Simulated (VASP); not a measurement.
VASP runs on MnSb (NiAs type) share one base input (PBE GGA, plane waves, VASP's PBE PAW potentials (set 64)) and change the settings named in each case.

INCAR:
```
SYSTEM = MnSb
PREC = Accurate
ENCUT = 400
EDIFF = 1E-6
NELM = 100
ALGO = Normal
LREAL = .FALSE.
LASPH = .TRUE.
ISMEAR = 1
SIGMA = 0.1
GGA = PE
LMAXMIX = 4
ISPIN = 2
MAGMOM = 3.6 3.6 0.0 0.0
LORBIT = 10
LWAVE = .FALSE.
LCHARG = .FALSE.
ISIF = 2
```

### KPOINTS
```
Regular mesh
0
G
 8 8 5
0 0 0
```

### POSCAR
```
MnSb
1
    2.0604710000    -3.6100190000     0.0000000000
    2.0604710000     3.6100190000     0.0000000000
    0.0000000000     0.0000000000     5.9004630000
Mn Sb
2 2
Direct
  0.0000000000   0.0000000000   0.5000000000
  0.0000000000   0.0000000000   0.0000000000
  0.3333330000   0.6666670000   0.2500000000
  0.6769530000   0.3436190000   0.7500000000
```

POTCAR, in this order: Mn_pv Sb (PBE.64 set). Program: vasp_std.

```csv
change,irreducible k-points
base run,102
ISYM = 0,162
ISYM = 1,102
SYMPREC = 1E-3,102
```
 The moments were started parallel, and other spin orders were not tried in this run. Unless said otherwise, spin-orbit coupling is left out, though it shifts the bands of the heavy elements here.

Left out are runs that ran out of time, are held back, or changed the cell or the kind of run, fixed moments of cells without a moment, rows past the twelfth, gaps on odd meshes, pressures of charged cells and columns that move by less than the noise.

The compound is MnSb in the NiAs type structure. The cell was not relaxed at this level, it is distorted from the ideal structure.
